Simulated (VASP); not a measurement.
# ZnCdPt2 in VASP: notebook, part 2 of 2

VASP 6.6.1.

## Step 3: Single point, PBE

The input, INCAR:

```
PREC = Accurate
ENCUT = 520
EDIFF = 1E-6
ISMEAR = 1
SIGMA = 0.15
LREAL = F
LASPH = T
NELM = 100
ALGO = Normal
ISIF = 2
LWAVE = F
LCHARG = T
GGA = PE
LELF = T
LVHAR = T
NBANDS = 30
```

The input, KPOINTS:

```
regular mesh
0
Gamma
  2 5 2
```

The input, POSCAR:

```
ZnCdPt2
1.0
    7.2298190000      0.0000000000      0.0000000000
   -0.0970760000      2.8484480000      0.0000000000
    0.0000000000      0.0000000000     10.9429070000
Pt Zn Cd
2 1 1
Direct
    0.2349316205      0.5688027305      0.2082784766
    0.7908980849      0.5797725639      0.1835039812
    0.0280116359      0.9815408250      0.0726998776
    0.5202935719      0.0628924944      0.0621070800
```

Potentials or basis: VASP PAW PBE potentials, release 64 (Pt, Zn, Cd).

The run is started by

```console
$ cat potpaw_PBE.64/Pt/POTCAR potpaw_PBE.64/Zn/POTCAR potpaw_PBE.64/Cd/POTCAR > POTCAR
$ mpirun -np 1 vasp_std > vasp.out
```

OUTCAR:

```text
PREC = Accurate
   ENCUT = 520
   EDIFF = 1E-6
   ISMEAR = 1
   LREAL = F
   LASPH = T
   NELM = 100
   ISIF = 2
   GGA = PE

 ion  position               nearest neighbor table
   1  0.235  0.569  0.208-   3 2.44   3 2.66   4 2.93   4 3.02   2 3.22
   2  0.791  0.580  0.184-   3 2.36   3 2.74   4 2.75   4 2.77   1 3.22
   3  0.028  0.982  0.073-   2 2.36   1 2.44   1 2.66   2 2.74
   4  0.520  0.063  0.062-   2 2.75   2 2.77   1 2.93   1 3.02

  Warning from LATTYP: Monoclinic adjustment (A1->A3, A2->A1, A3->A2)!
  LATTYP: Found a simple monoclinic cell.
 ALAT       =     2.8501017102
 B/A-ratio  =     3.8394794687
 C/A-ratio  =     2.5366880677
 COS(beta)  =    -0.0340605388

  Lattice vectors:

 A1 = (  -0.0970760000,   2.8484480000,   0.0000000000)
 A2 = (   0.0000000000,   0.0000000000,  10.9429070000)
 A3 = (   7.2298190000,   0.0000000000,   0.0000000000)

Analysis of symmetry for initial positions (statically):
=====================================================================
 Subroutine PRICEL returns:
 Original cell was already a primitive cell.

 Routine SETGRP: Setting up the symmetry group for a
 simple monoclinic supercell.

 Subroutine GETGRP returns: Found  1 space group operations
 (whereof  1 operations were pure point group operations)
 out of a pool of  4 trial point group operations.

The static configuration has the point symmetry C_1 .

Analysis of symmetry for dynamics (positions and initial velocities):
=====================================================================
 Subroutine PRICEL returns:
 Original cell was already a primitive cell.

 Routine SETGRP: Setting up the symmetry group for a
 simple monoclinic supercell.

 Subroutine GETGRP returns: Found  1 space group operations
 (whereof  1 operations were pure point group operations)
 out of a pool of  4 trial point group operations.

The dynamic configuration has the point symmetry C_1 .

 Subroutine INISYM returns: Found  1 space group operations
 (whereof  1 operations are pure point group operations),
 and found     1 'primitive' translations

----------------------------------------------------------------------------------------

                                     Primitive cell

  volume of cell :     225.3556

  direct lattice vectors                    reciprocal lattice vectors
     7.229819000  0.000000000  0.000000000     0.138316049  0.004713854  0.000000000
    -0.097076000  2.848448000  0.000000000     0.000000000  0.351068371  0.000000000
     0.000000000  0.000000000 10.942907000     0.000000000  0.000000000  0.091383396

  length of vectors
     7.229819000  2.850101710 10.942907000     0.138396351  0.351068371  0.091383396

  position of ions in fractional coordinates (direct lattice)
     0.234931620  0.568802731  0.208278477
     0.790898085  0.579772564  0.183503981
     0.028011636  0.981540825  0.072699878
     0.520293572  0.062892494  0.062107080

  ion indices of the primitive-cell ions
   primitive index   ion index
                 1           1
                 2           2
                 3           3
                 4           4

[... 28 lines left out ...]
  0.000000  0.000000  0.000000      1.000000
  0.500000 -0.000000  0.000000      1.000000
  0.000000  0.200000  0.000000      2.000000
  0.500000  0.200000  0.000000      2.000000
  0.000000  0.400000  0.000000      2.000000
  0.500000  0.400000  0.000000      2.000000
  0.000000  0.000000  0.500000      1.000000
  0.500000 -0.000000  0.500000      1.000000
  0.000000  0.200000  0.500000      2.000000
  0.500000  0.200000  0.500000      2.000000
  0.000000  0.400000  0.500000      2.000000
  0.500000  0.400000  0.500000      2.000000
   k-points           NKPTS =     12   k-points in BZ     NKDIM =     12   number of bands    NBANDS=     30
   number of dos      NEDOS =    301   number of ions     NIONS =      4
   total plane-waves  NPLWV = 108864
   dimension x,y,z NGX =    54 NGY =   24 NGZ =   84
   dimension x,y,z NGXF=   108 NGYF=   48 NGZF=  168
   ions per type =               2   1   1
   NGX,Y,Z   is equivalent  to a cutoff of  12.42, 14.00, 12.76 a.u.
   NGXF,Y,Z  is equivalent  to a cutoff of  24.83, 28.00, 25.52 a.u.
 SYSTEM =  unknown system
   PREC   = accura    normal or accurate (medium, high low for compatibility)
   ISTART =      0    job   : 0-new  1-cont  2-samecut
   ICHARG =      2    charge: 1-file 2-atom 10-const
   ISPIN  =      1    spin polarized calculation?
   LNONCOLLINEAR =      F non collinear calculations
   LSORBIT =      F    spin-orbit coupling
   LASPH  =      T    aspherical Exc in radial PAW
   ENCUT  =  520.0 eV  38.22 Ry    6.18 a.u.  13.44  5.30 20.35*2*pi/ulx,y,z
   NELM   =    100;   NELMIN=  2; NELMDL= -5     # of ELM steps
   EDIFF  = 0.1E-05   stopping-criterion for ELM
   LREAL  =      F    real-space projection
   EDIFFG = 0.1E-04   stopping-criterion for IOM
   NSW    =      0    number of steps for IOM
   IBRION =     -1    ionic relax: 0-MD 1-quasi-New 2-CG
   NFREE  =      0    steps in history (QN), initial steepest desc. (CG)
   ISIF   =      2    stress and relaxation
   ISYM   =      2    0-nonsym 1-usesym 2-fastsym
   POTIM  = 0.5000    time-step for ionic-motion
   TEBEG  =    0.0;   TEEND  =   0.0 temperature during run
   PSTRESS=    0.0 pullay stress
   NELECT =      44.0000    total number of electrons
   NUPDOWN=      -1.0000    fix difference up-down
   EMIN   =  10.00;   EMAX   =-10.00  energy-range for DOS
   EFERMI =   0.00;   METHOD = LEGACY
   ISMEAR =     1;   SIGMA  =   0.15  broadening in eV -4-tet -1-fermi 0-gaus
   EFERMI_NEDOS =   21; number of points for ismear=-14 and -15
   IALGO  =     38    algorithm
   IMIX   =      4    mixing-type and parameters
     AMIX     =   0.40;   BMIX     =  1.00
     AMIX_MAG =   1.60;   BMIX_MAG =  1.00
  volume/ion in A,a.u.               =      56.34       380.19
  Fermi-wavevector in a.u.,A,eV,Ry     =   0.949736  1.794741 12.272435  0.901999
  Thomas-Fermi vector in A             =   2.078047
   LORBIT       =      0    0 simple, 1 ext, 2 COOP (PROOUT), +10 PAW based schemes
   GGA     = PE    functional components
   LHFCALC =     F    Hartree Fock is set to
   AEXX    =    0.0000 exact exchange contribution
   IVDW    =     0    specifies the selected vdW correction
   LEPSILON=     F    determine dielectric tensor
   LRPA    =     F    only Hartree local field effects (RPA)
 non-spin polarized calculation
 Methfessel and Paxton  Order N= 1 SIGMA  =   0.15
  energy-cutoff  :      520.00
  volume of cell :      225.36
 maximum number of plane-waves:      6092
 NGX is ok and might be reduce to    54
   NGX = 27   NGY = 11   NGZ = 41

 number of electron      44.0000009 magnetization

 Free energy of the ion-electron system (eV)
  ---------------------------------------------------
  ext. energy  EPLUGINS =         0.00000000
  ---------------------------------------------------
  free energy    TOTEN  =       -11.70437556 eV

  energy without entropy =      -11.70306282  energy(sigma->0) =      -11.70393798

 E-fermi :  -1.4082     XC(G=0):  -5.1849

 val. band max:       -1.4286846961   @ k =   0.5000  -0.0000   0.0000
 cond. band min:      -1.4035508801   @ k =   0.0000   0.2000   0.5000
 fundamental gap:      0.0251338159
 Fermi energy:        -1.4082396324

 k-point     1 :       0.0000    0.0000    0.0000
  band No.  band energies     occupation
      1     -10.4653      2.00000
      2      -9.6876      2.00000
      3      -9.6042      2.00000
      4      -9.2493      2.00000
      5      -9.1636      2.00000
      6      -8.5612      2.00000
[... 385 lines left out ...]
     29       5.0337      0.00000
     30       5.2391      0.00000

------------------------ aborting loop because EDIFF is reached ----------------------------------------

  FORCE on cell =-STRESS in cart. coord.  units (eV):
  Direction    XX          YY          ZZ          XY          YZ          ZX
  --------------------------------------------------------------------------------------
  -------------------------------------------------------------------------------------
  Total       -1.2791270     -1.2025339     -1.6542635      0.8355094     -1.4301761      0.2893545
  in kB       -9.0940182     -8.5494755    -11.7610702      5.9400963    -10.1679094      2.0571808
  external PRESSURE =      -9.8015213 kB  Pullay stress =       0.0000000 kB

 VOLUME and BASIS-vectors are now :
 -----------------------------------------------------------------------------
  energy-cutoff  :      520.00
  volume of cell :      225.36
      direct lattice vectors                 reciprocal lattice vectors
     7.229819000  0.000000000  0.000000000     0.138316049  0.004713854  0.000000000
    -0.097076000  2.848448000  0.000000000     0.000000000  0.351068371  0.000000000
     0.000000000  0.000000000 10.942907000     0.000000000  0.000000000  0.091383396

 POSITION                                       TOTAL-FORCE (eV/Angst)
 -----------------------------------------------------------------------------------
      1.64330      1.62021      2.27917         0.229815     -0.388076     -0.773408
      5.66177      1.65145      2.00807        -0.086450     -0.706732     -0.276330
      0.10724      2.79587      0.79555         0.320368      1.117274      0.146784
      3.75552      0.17915      0.67963        -0.463733     -0.022466      0.902954
 -----------------------------------------------------------------------------------
    total drift:                               -0.000211      0.000094      0.000201

  FREE ENERGIE OF THE ION-ELECTRON SYSTEM (eV)
  ---------------------------------------------------
  free  energy   TOTEN  =       -11.7043755586 eV

  energy  without entropy=      -11.7030628235  energy(sigma->0) =      -11.70393798
```

Run time: 66 s. Hardware: 1 thread of Intel Xeon 6975P-C (Granite Rapids), shared host; peak memory 0.36 GiB.

Results:

- Free energy: -11.7044 eV
- Largest force: 1.172 eV/Å
- Band gap on the k mesh: none (metal or under the smearing width)

Forces on the atoms (eV/Å):
```
Pt   0.230 -0.388 -0.773
Pt  -0.086 -0.707 -0.276
Zn   0.320  1.117  0.147
Cd  -0.464 -0.022  0.903
```

Levels at points of the mesh, in eV from the Fermi level:
| k point | band 19 | band 20 | band 21 | band 22 | band 23 | band 24 | band 25 | band 26 |
| --- | --- | --- | --- | --- | --- | --- | --- | --- |
| (0.00, 0.00, 0.00) | -0.70 | -0.52 | -0.46 | -0.40 | -0.36 | -0.24 | 1.60 | 2.41 |
| (0.50, 0.00, 0.00) | -0.66 | -0.41 | -0.39 | -0.31 | -0.02 | 0.08 | 2.06 | 2.65 |
| (0.00, 0.00, 0.50) | -0.70 | -0.52 | -0.46 | -0.41 | -0.36 | -0.24 | 1.60 | 2.42 |
| (0.50, 0.00, 0.50) | -0.66 | -0.41 | -0.39 | -0.31 | -0.03 | 0.08 | 2.06 | 2.68 |

Caveat: the k mesh is coarse (spacing up to 0.44 Å⁻¹), so the values aren't converged. Spin-orbit coupling is left out, which matters for the levels of Pt.

## Step 4: Single point, PBE

The input, INCAR:

```
SYSTEM = ZnCdPt2
  ALGO = Normal
  EDIFF = 1E-6
  ENCUT = 520
  GGA = PE
  ISIF = 2
  ISMEAR = 1
  LASPH = .TRUE.
  LCHARG = .FALSE.
  LREAL = .FALSE.
  LWAVE = .FALSE.
  NBANDS = 30
  NELM = 100
  PREC = Accurate
  SIGMA = 0.15
```

The input, KPOINTS:

```
k-points
0
G
  2 5 2
  0 0 0
```

The input, POSCAR:

```
ZnCdPt2
1.0
    7.2298190000      0.0000000000      0.0000000000
   -0.0970760000      2.8484480000      0.0000000000
    0.0000000000      0.0000000000     10.9429070000
Pt Zn Cd
2 1 1
Direct
    0.2362588865      0.5659481935      0.2084116222
    0.7923922854      0.5788948929      0.1823089605
    0.0240614959      1.0019084077      0.0705694565
    0.5176945918      0.0575239569      0.0651888936
```

The run is started by

```console
$ cat potpaw_PBE.64/Pt/POTCAR potpaw_PBE.64/Zn/POTCAR potpaw_PBE.64/Cd/POTCAR > POTCAR
$ mpirun -np 1 vasp_std > vasp.out
```

Wall time 58 s (1 thread of Intel Xeon 6975P-C (Granite Rapids), shared host); peak memory 0.37 GiB.

The run converged. Its results:

```
Free energy            : -11.7880 eV
Largest force          : 1.122 eV/Å
Band gap on the k mesh : none (metal or under the smearing width)
```

Forces on the atoms (eV/Å):
```
Pt  -0.085 -0.221 -0.990
Pt  -0.061 -0.688 -0.298
Zn   0.559  0.897  0.375
Cd  -0.413  0.012  0.913
```

Levels at points of the mesh, in eV from the Fermi level:
| k point | band 20 | band 21 | band 22 | band 23 | band 24 | band 25 |
| --- | --- | --- | --- | --- | --- | --- |
| (0.00, 0.00, 0.00) | -0.53 | -0.48 | -0.41 | -0.36 | -0.25 | 1.62 |
| (0.50, 0.00, 0.00) | -0.42 | -0.38 | -0.33 | -0.02 | 0.09 | 2.03 |
| (0.00, 0.00, 0.50) | -0.54 | -0.48 | -0.41 | -0.36 | -0.25 | 1.62 |
| (0.50, 0.00, 0.50) | -0.42 | -0.38 | -0.33 | -0.03 | 0.09 | 2.03 |

Caveat: the k mesh is coarse (spacing up to 0.44 Å⁻¹), so the values aren't converged. The run has no spin-orbit coupling, so splittings on Pt are missing.

## Step 5: Molecular dynamics, PBE

The input, INCAR:

```
SYSTEM = ZnCdPt2
ALGO = Normal
EDIFF = 1E-5
ENCUT = 520
GGA = PE
IBRION = 0
ISIF = 2
ISMEAR = 1
ISYM = 0
LASPH = .TRUE.
LCHARG = .FALSE.
LREAL = .FALSE.
LWAVE = .FALSE.
MDALGO = 2
NELM = 100
NELMIN = 4
NSW = 40
POTIM = 0.5
PREC = Accurate
RANDOM_SEED = 720688 0 0
SIGMA = 0.15
SMASS = 0
TEBEG = 300.0
TEEND = 300.0
```

KPOINTS is that of step 4.

The input, POSCAR:

```
ZnCdPt2
1.0
    7.2298190000      0.0000000000      0.0000000000
   -0.0970760000      2.8484480000      0.0000000000
    0.0000000000      0.0000000000     10.9429070000
Pt Zn Cd
2 1 1
Direct
    0.2329530000      0.5722020000      0.2070590000
    0.7876230000      0.5780550000      0.1854230000
    0.0372240000      0.9582760000      0.0774610000
    0.5240530000      0.0735050000      0.0581240000
```

The run is started by

```console
$ cat potpaw_PBE.64/Pt/POTCAR potpaw_PBE.64/Zn/POTCAR potpaw_PBE.64/Cd/POTCAR > POTCAR
$ mpirun -np 1 vasp_std > vasp.out
```

Wall time 7.5 min (1 thread of Intel Xeon 6975P-C (Granite Rapids), shared host); peak memory 0.44 GiB.

The path:
```tsv
step	potential energy change (eV)	largest force (eV/Å)	pressure (GPa)	volume (Å³)	temperature (K)
1	0.0000	1.7222	-0.45	225.36	297
2	0.0046	1.7442	-0.43	225.36	288
3	0.0092	1.7637	-0.43	225.36	277
4	0.0136	1.7859	-0.42	225.36	266
5	0.0179	1.8060	-0.41	225.36	257
6	0.0221	1.8256	-0.40	225.36	248
7	0.0262	1.8448	-0.39	225.36	241
8	0.0302	1.8634	-0.39	225.36	235
9	0.0340	1.8816	-0.38	225.36	231
10	0.0378	1.8994	-0.37	225.36	228
11	0.0415	1.9167	-0.37	225.36	226
12	0.0451	1.9336	-0.36	225.36	226
13	0.0486	1.9501	-0.35	225.36	228
14	0.0520	1.9662	-0.35	225.36	232
15	0.0554	1.9819	-0.34	225.36	237
16	0.0586	1.9973	-0.34	225.36	244
17	0.0618	2.0119	-0.34	225.36	253
18	0.0649	2.0264	-0.33	225.36	264
19	0.0680	2.0407	-0.33	225.36	276
20	0.0710	2.0544	-0.33	225.36	291
21	0.0738	2.0678	-0.33	225.36	307
22	0.0766	2.0807	-0.33	225.36	324
23	0.0794	2.0930	-0.32	225.36	342
24	0.0820	2.1047	-0.32	225.36	361
25	0.0844	2.1158	-0.33	225.36	380
26	0.0868	2.1261	-0.33	225.36	397
27	0.0890	2.1355	-0.33	225.36	413
28	0.0910	2.1441	-0.33	225.36	426
29	0.0928	2.1516	-0.33	225.36	436
30	0.0945	2.1580	-0.34	225.36	441
31	0.0959	2.1633	-0.34	225.36	442
32	0.0971	2.1674	-0.35	225.36	439
33	0.0981	2.1702	-0.36	225.36	431
34	0.0988	2.1718	-0.36	225.36	419
35	0.0993	2.1722	-0.37	225.36	404
36	0.0995	2.1713	-0.38	225.36	387
37	0.0995	2.1693	-0.39	225.36	368
38	0.0993	2.1661	-0.40	225.36	349
39	0.0988	2.1618	-0.41	225.36	331
40	0.0981	2.1563	-0.42	225.36	313
```

Caveat: the k mesh is coarse (spacing up to 0.44 Å⁻¹), so the values aren't converged. Spin-orbit coupling is left out, which matters for the levels of Pt.
